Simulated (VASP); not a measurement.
# NbBiS3 (Pm-3m) in VASP: a series of runs

The runs below take NbBiS3 through single point, relaxation of cell and atoms, with PBE.

All numbers are computed with VASP 6.6.1; they aren't measurements. Logs are shortened: lines on timing, memory, paths and dates and some standing lists are left out, and cuts for length are marked.

## 1. The structure

It takes space group Pm-3m (No. 221, cubic). Conventional cell: a = 4.823 Å, b = 4.823 Å, c = 4.823 Å, α = 90.00°, β = 90.00°, γ = 90.00°. Bi (site symmetry m-3m) is surrounded by 12 S at 3.41 Å. Nb (site symmetry m-3m) has 6 S at 2.41 Å as nearest neighbours. S (site symmetry 4/mmm) is surrounded by 2 Nb at 2.41 Å.

The cell was built by a generator and needn't be a form met in nature.

## 2. Single point, PBE

Contents of INCAR:

```
ALGO     = Normal         # electronic algorithm
EDIFF    = 1E-6           # SCF threshold, eV
ENCUT    = 520            # plane-wave cutoff, eV
GGA      = PE             # functional
ISIF     = 2              # what is computed and relaxed
ISMEAR   = -1             # smearing method
LASPH    = True           # aspherical terms in the spheres
LCHARG   = False          # write CHGCAR
LREAL    = False          # projectors in reciprocal space
LWAVE    = False          # write WAVECAR
NBANDS   = 31             # bands
NELM     = 80             # most SCF steps
PREC     = Accurate       # precision mode
SIGMA    = 0.02           # smearing width, eV
```

Contents of KPOINTS:

```
k-points
0
Gamma
  4 4 4
```

Contents of POSCAR:

```
NbBiS3
1.0
    4.8234030188      0.0000000000      0.0000000000
    0.0000000000      4.8234030188      0.0000000000
    0.0000000000      0.0000000000      4.8234030188
Bi Nb S
1 1 3
Direct
    0.0000000000      0.0000000000      0.0000000000
    0.5000000000      0.5000000000      0.5000000000
    0.5000000000      0.5000000000      0.0000000000
    0.5000000000      0.0000000000      0.5000000000
    0.0000000000      0.5000000000      0.5000000000
```

Potentials or basis: VASP PAW PBE potentials, release 64 (Bi_d, Nb_sv, S).

Command:

```sh
cat potpaw_PBE.64/Bi_d/POTCAR potpaw_PBE.64/Nb_sv/POTCAR potpaw_PBE.64/S/POTCAR > POTCAR
mpirun -np 1 vasp_std > vasp.out
```

OUTCAR:

```text
EDIFF = 1E-6
   ENCUT = 520
   GGA = PE
   ISIF = 2
   ISMEAR = -1
   LASPH = True
   LREAL = False
   NELM = 80
   PREC = Accurate

 ion  position               nearest neighbor table
   1  0.000  0.000  0.000-
   2  0.500  0.500  0.500-   3 2.41   4 2.41   5 2.41   3 2.41   4 2.41   5 2.41
   3  0.500  0.500  0.000-   2 2.41   2 2.41
   4  0.500  0.000  0.500-   2 2.41   2 2.41
   5  0.000  0.500  0.500-   2 2.41   2 2.41

  LATTYP: Found a simple cubic cell.
 ALAT       =     4.8234030188

  Lattice vectors:

 A1 = (   4.8234030188,   0.0000000000,   0.0000000000)
 A2 = (   0.0000000000,   4.8234030188,   0.0000000000)
 A3 = (   0.0000000000,   0.0000000000,   4.8234030188)

Analysis of symmetry for initial positions (statically):
=====================================================================
 Subroutine PRICEL returns:
 Original cell was already a primitive cell.

 Routine SETGRP: Setting up the symmetry group for a
 simple cubic supercell.

 Subroutine GETGRP returns: Found 48 space group operations
 (whereof 48 operations were pure point group operations)
 out of a pool of 48 trial point group operations.

The static configuration has the point symmetry O_h .

Analysis of symmetry for dynamics (positions and initial velocities):
=====================================================================
 Subroutine PRICEL returns:
 Original cell was already a primitive cell.

 Routine SETGRP: Setting up the symmetry group for a
 simple cubic supercell.

 Subroutine GETGRP returns: Found 48 space group operations
 (whereof 48 operations were pure point group operations)
 out of a pool of 48 trial point group operations.

The dynamic configuration has the point symmetry O_h .

 Subroutine INISYM returns: Found 48 space group operations
 (whereof 48 operations are pure point group operations),
 and found     1 'primitive' translations

----------------------------------------------------------------------------------------

                                     Primitive cell

  volume of cell :     112.2175

  direct lattice vectors                    reciprocal lattice vectors
     4.823403019  0.000000000  0.000000000     0.207322506  0.000000000  0.000000000
     0.000000000  4.823403019  0.000000000     0.000000000  0.207322506  0.000000000
     0.000000000  0.000000000  4.823403019     0.000000000  0.000000000  0.207322506

  length of vectors
     4.823403019  4.823403019  4.823403019     0.207322506  0.207322506  0.207322506

  position of ions in fractional coordinates (direct lattice)
     0.000000000  0.000000000  0.000000000
     0.500000000  0.500000000  0.500000000
     0.500000000  0.500000000  0.000000000
     0.500000000  0.000000000  0.500000000
     0.000000000  0.500000000  0.500000000

  ion indices of the primitive-cell ions
   primitive index   ion index
                 1           1
                 2           2
                 3           3
                 4           4
                 5           5

----------------------------------------------------------------------------------------

 KPOINTS: k-points

Automatic generation of k-mesh.
 Grid dimensions read from file:
 generate k-points for:    4    4    4

 Generating k-lattice:

  Cartesian coordinates                     Fractional coordinates (reciprocal lattice)
     0.051830626  0.000000000  0.000000000     0.250000000  0.000000000  0.000000000
     0.000000000  0.051830626  0.000000000     0.000000000  0.250000000  0.000000000
     0.000000000  0.000000000  0.051830626     0.000000000  0.000000000  0.250000000

  Length of vectors
     0.051830626  0.051830626  0.051830626

  Shift w.r.t. Gamma in fractional coordinates (k-lattice)
     0.000000000  0.000000000  0.000000000

 Subroutine IBZKPT returns following result:
 ===========================================

 Found     10 irreducible k-points:

 Following reciprocal coordinates:
            Coordinates               Weight
  0.000000  0.000000  0.000000      1.000000
  0.250000  0.000000  0.000000      6.000000
  0.500000  0.000000  0.000000      3.000000
  0.250000  0.250000  0.000000     12.000000
  0.500000  0.250000  0.000000     12.000000
  0.500000  0.500000  0.000000      3.000000
  0.250000  0.250000  0.250000      8.000000
  0.500000  0.250000  0.250000     12.000000
  0.500000  0.500000  0.250000      6.000000
  0.500000  0.500000  0.500000      1.000000
   k-points           NKPTS =     10   k-points in BZ     NKDIM =     10   number of bands    NBANDS=     31
   number of dos      NEDOS =    301   number of ions     NIONS =      5
   total plane-waves  NPLWV =  46656
   dimension x,y,z NGX =    36 NGY =   36 NGZ =   36
   dimension x,y,z NGXF=    72 NGYF=   72 NGZF=   72
   ions per type =               1   1   3
   NGX,Y,Z   is equivalent  to a cutoff of  12.41, 12.41, 12.41 a.u.
   NGXF,Y,Z  is equivalent  to a cutoff of  24.82, 24.82, 24.82 a.u.
 SYSTEM =  unknown system
   PREC   = accura    normal or accurate (medium, high low for compatibility)
   ISTART =      0    job   : 0-new  1-cont  2-samecut
   ICHARG =      2    charge: 1-file 2-atom 10-const
   ISPIN  =      1    spin polarized calculation?
   LNONCOLLINEAR =      F non collinear calculations
   LSORBIT =      F    spin-orbit coupling
   LASPH  =      T    aspherical Exc in radial PAW
   ENCUT  =  520.0 eV  38.22 Ry    6.18 a.u.   8.97  8.97  8.97*2*pi/ulx,y,z
   NELM   =     80;   NELMIN=  2; NELMDL= -5     # of ELM steps
   EDIFF  = 0.1E-05   stopping-criterion for ELM
   LREAL  =      F    real-space projection
   EDIFFG = 0.1E-04   stopping-criterion for IOM
   NSW    =      0    number of steps for IOM
   IBRION =     -1    ionic relax: 0-MD 1-quasi-New 2-CG
   NFREE  =      0    steps in history (QN), initial steepest desc. (CG)
   ISIF   =      2    stress and relaxation
   ISYM   =      2    0-nonsym 1-usesym 2-fastsym
   POTIM  = 0.5000    time-step for ionic-motion
   TEBEG  =    0.0;   TEEND  =   0.0 temperature during run
   PSTRESS=    0.0 pullay stress
   NELECT =      46.0000    total number of electrons
   NUPDOWN=      -1.0000    fix difference up-down
   EMIN   =  10.00;   EMAX   =-10.00  energy-range for DOS
   EFERMI =   0.00;   METHOD = LEGACY
   ISMEAR =    -1;   SIGMA  =   0.02  broadening in eV -4-tet -1-fermi 0-gaus
   EFERMI_NEDOS =   21; number of points for ismear=-14 and -15
   IALGO  =     38    algorithm
   IMIX   =      4    mixing-type and parameters
     AMIX     =   0.40;   BMIX     =  1.00
     AMIX_MAG =   1.60;   BMIX_MAG =  1.00
  volume/ion in A,a.u.               =      22.44       151.46
  Fermi-wavevector in a.u.,A,eV,Ry     =   1.216113  2.298120 20.122072  1.478931
  Thomas-Fermi vector in A             =   2.351478
   LORBIT       =      0    0 simple, 1 ext, 2 COOP (PROOUT), +10 PAW based schemes
   GGA     = PE    functional components
   LHFCALC =     F    Hartree Fock is set to
   AEXX    =    0.0000 exact exchange contribution
   IVDW    =     0    specifies the selected vdW correction
   LEPSILON=     F    determine dielectric tensor
   LRPA    =     F    only Hartree local field effects (RPA)
 non-spin polarized calculation
  energy-cutoff  :      520.00
  volume of cell :      112.22
 maximum number of plane-waves:      3050
 NGX is ok and might be reduce to    36
   NGX = 17   NGY = 17   NGZ = 17

 number of electron      46.0000006 magnetization

 Free energy of the ion-electron system (eV)
  ---------------------------------------------------
  ext. energy  EPLUGINS =         0.00000000
  ---------------------------------------------------
  free energy    TOTEN  =       -27.87547536 eV

  energy without entropy =      -27.86408498  energy(sigma->0) =      -27.86978017

 E-fermi :   6.8853     XC(G=0): -10.1913

 val. band max:        6.8844498819   @ k =   0.2500   0.2500   0.0000
 cond. band min:       6.9504880020   @ k =   0.5000   0.5000   0.2500
 fundamental gap:      0.0660381201
 Fermi energy:         6.8852861433

 k-point     1 :       0.0000    0.0000    0.0000
  band No.  band energies     occupation
      1     -49.2991      2.00000
      2     -25.3916      2.00000
      3     -25.3916      2.00000
      4     -25.3916      2.00000
      5     -16.8170      2.00000
      6     -16.8170      2.00000
[... 23 lines left out ...]
     30       8.8511      0.00000
     31      11.3904      0.00000

 k-point     2 :       0.2500    0.0000    0.0000
  band No.  band energies     occupation
      1     -49.2990      2.00000
      2     -25.3991      2.00000
      3     -25.3914      2.00000
      4     -25.3914      2.00000
      5     -16.8168      2.00000
      6     -16.8151      2.00000
[... 23 lines left out ...]
     30       9.4349      0.00000
     31      12.3841      0.00000

 k-point     3 :       0.5000    0.0000    0.0000
  band No.  band energies     occupation
      1     -49.2989      2.00000
      2     -25.4066      2.00000
      3     -25.3913      2.00000
      4     -25.3913      2.00000
      5     -16.8166      2.00000
      6     -16.8133      2.00000
[... 23 lines left out ...]
     30      10.0356      0.00000
     31      13.9213      0.00000

 k-point     4 :       0.2500    0.2500    0.0000
  band No.  band energies     occupation
      1     -49.2989      2.00000
      2     -25.3989      2.00000
      3     -25.3989      2.00000
      4     -25.3912      2.00000
      5     -16.8158      2.00000
      6     -16.8141      2.00000
[... 159 lines left out ...]
     30      11.9250      0.00000
     31      13.9955      0.00000

 k-point     9 :       0.5000    0.5000    0.2500
  band No.  band energies     occupation
      1     -49.2986      2.00000
      2     -25.4060      2.00000
      3     -25.4060      2.00000
      4     -25.3984      2.00000
      5     -16.8129      2.00000
      6     -16.8124      2.00000
[... 23 lines left out ...]
     30      13.2843      0.00000
     31      13.3707      0.00000

 k-point    10 :       0.5000    0.5000    0.5000
  band No.  band energies     occupation
      1     -49.2984      2.00000
      2     -25.4058      2.00000
      3     -25.4058      2.00000
      4     -25.4058      2.00000
      5     -16.8123      2.00000
      6     -16.8123      2.00000
[... 23 lines left out ...]
     30      12.3258      0.00000
     31      12.3258      0.00000

------------------------ aborting loop because EDIFF is reached ----------------------------------------

  FORCE on cell =-STRESS in cart. coord.  units (eV):
  Direction    XX          YY          ZZ          XY          YZ          ZX
  --------------------------------------------------------------------------------------
  -------------------------------------------------------------------------------------
  Total       -0.1502860     -0.1502860     -0.1502860      0.0000000      0.0000000     -0.0000000
  in kB       -2.1456979     -2.1456979     -2.1456979      0.0000000      0.0000000     -0.0000000
  external PRESSURE =      -2.1456979 kB  Pullay stress =       0.0000000 kB

 VOLUME and BASIS-vectors are now :
 -----------------------------------------------------------------------------
  energy-cutoff  :      520.00
  volume of cell :      112.22
      direct lattice vectors                 reciprocal lattice vectors
     4.823403019  0.000000000  0.000000000     0.207322506  0.000000000  0.000000000
     0.000000000  4.823403019  0.000000000     0.000000000  0.207322506  0.000000000
     0.000000000  0.000000000  4.823403019     0.000000000  0.000000000  0.207322506

 POSITION                                       TOTAL-FORCE (eV/Angst)
 -----------------------------------------------------------------------------------
      0.00000      0.00000      0.00000         0.000000      0.000000      0.000000
      2.41170      2.41170      2.41170         0.000000      0.000000      0.000000
      2.41170      2.41170      0.00000         0.000000      0.000000      0.000000
      2.41170      0.00000      2.41170         0.000000      0.000000      0.000000
      0.00000      2.41170      2.41170         0.000000      0.000000      0.000000
 -----------------------------------------------------------------------------------
    total drift:                                0.000000      0.000000      0.000000

  FREE ENERGIE OF THE ION-ELECTRON SYSTEM (eV)
  ---------------------------------------------------
  free  energy   TOTEN  =       -27.8754753649 eV

  energy  without entropy=      -27.8640849805  energy(sigma->0) =      -27.86978017
```

It took 34 s on 1 thread of Intel Xeon Platinum 8488C (Sapphire Rapids), shared host; peak memory 0.21 GiB.

What came out:

- Free energy: -27.8755 eV
- Pressure: -0.2 GPa
- Band gap on the k mesh: none (metal or under the smearing width)

Levels at points of the mesh, in eV from the Fermi level:
| k point | band 20 | band 21 | band 22 | band 23 | band 24 | band 25 | band 26 | band 27 |
| --- | --- | --- | --- | --- | --- | --- | --- | --- |
| (0.00, 0.00, 0.00) | -1.78 | -1.78 | -1.78 | -1.23 | -1.23 | -1.23 | 0.97 | 0.97 |
| (0.50, 0.00, 0.00) | -2.47 | -1.64 | -1.64 | -1.18 | -0.74 | 0.45 | 0.45 | 1.02 |
| (0.50, 0.50, 0.00) | -3.84 | -3.17 | -0.81 | -0.65 | 1.40 | 1.40 | 1.40 | 1.40 |
| (0.50, 0.50, 0.50) | -0.80 | -0.80 | -0.80 | 0.47 | 0.47 | 0.47 | 3.37 | 3.37 |

Caveat: spin-orbit coupling is left out, which moves the levels of the heavy elements.

## 3. Relaxation of cell and atoms, PBE

This run uses another cell than the first one, of 29.38 Å³/atom, 1.309 times its volume.

Contents of INCAR:

```
PREC = Accurate ; ENCUT = 600
EDIFF = 1E-6 ; ISMEAR = -1
SIGMA = 0.02 ; LREAL = F
LASPH = T ; NELM = 80
ALGO = Normal ; ISIF = 3
LWAVE = F ; LCHARG = F
GGA = PE ; IBRION = 2
NSW = 100 ; EDIFFG = -0.01
```

Contents of KPOINTS:

```
regular mesh
0
Gamma
  4 4 4
```

POSCAR, as its differences from that of step 2:

```diff
@@ -2,5 +2,5 @@
 1.0
-    4.8234030188      0.0000000000      0.0000000000
-    0.0000000000      4.8234030188      0.0000000000
-    0.0000000000      0.0000000000      4.8234030188
+    5.2767000000      0.0000000000      0.0000000000
+    0.0000000000      5.2767000000      0.0000000000
+    0.0000000000      0.0000000000      5.2767000000
 Bi Nb S
```

Potentials or basis: VASP PAW PBE potentials, release 64 (Bi_d, Nb_sv, S).

Command:

```sh
cat potpaw_PBE.64/Bi_d/POTCAR potpaw_PBE.64/Nb_sv/POTCAR potpaw_PBE.64/S/POTCAR > POTCAR
mpirun -np 1 vasp_std > vasp.out
```

Run time: 3.9 min. Hardware: 1 thread of Intel Xeon Platinum 8488C (Sapphire Rapids), shared host; peak memory 0.3 GiB.

It converged, with:

```yaml
Free_energy: -27.8787 eV
Relaxed_volume: 22.40 Å³/atom
Relaxed_cell: a = 4.820 Å, b = 4.820 Å, c = 4.820 Å, α = 90.00°, β = 90.00°, γ = 90.00°
Space_group_after_relaxing_to_0.05_Å: Pm-3m (No. 221)
Energy_gained_by_relaxing: 369.6 meV/atom
Ionic_steps: 6
Pressure_after_relaxing: 0.0 GPa
Band_gap_on_the_k_mesh: none (metal or under the smearing width)
```

Step by step:
```csv
step,energy change (eV),largest force (eV/Å),pressure (GPa),volume (Å³)
1,0.0000,0.0000,-13.18,146.92
2,-1.5038,0.0000,11.27,101.30
3,-1.8478,0.0000,-0.11,112.14
4,-1.8472,0.0000,0.41,111.50
5,-1.8475,0.0000,-0.30,112.37
6,-1.8479,0.0000,0.00,112.00
```

Final structure:
```
Bi Nb S
1.0
     4.82031    0.00000    0.00000
     0.00000    4.82031    0.00000
     0.00000    0.00000    4.82031
Bi Nb S
1 1 3
Direct
  0.00000 0.00000 0.00000
  0.50000 0.50000 0.50000
  0.50000 0.50000 0.00000
  0.50000 0.00000 0.50000
  0.00000 0.50000 0.50000
```

Levels at points of the mesh, in eV from the Fermi level:
```csv
k point,band 19,band 20,band 21,band 22,band 23,band 24,band 25,band 26,band 27
"(0.00, 0.00, 0.00)",-2.18,-1.78,-1.78,-1.78,-1.24,-1.24,-1.24,0.98,0.98
"(0.50, 0.00, 0.00)",-2.68,-2.47,-1.64,-1.64,-1.18,-0.74,0.45,0.45,1.02
"(0.50, 0.50, 0.00)",-3.85,-3.85,-3.17,-0.82,-0.65,1.40,1.40,1.40,1.40
"(0.50, 0.50, 0.50)",-5.40,-0.80,-0.80,-0.80,0.47,0.47,0.47,3.38,3.38
```

Caveat: the volume moved by over 15 % at a fixed basis, so the end points are rough; spin-orbit coupling is left out, which moves the levels of the heavy elements.
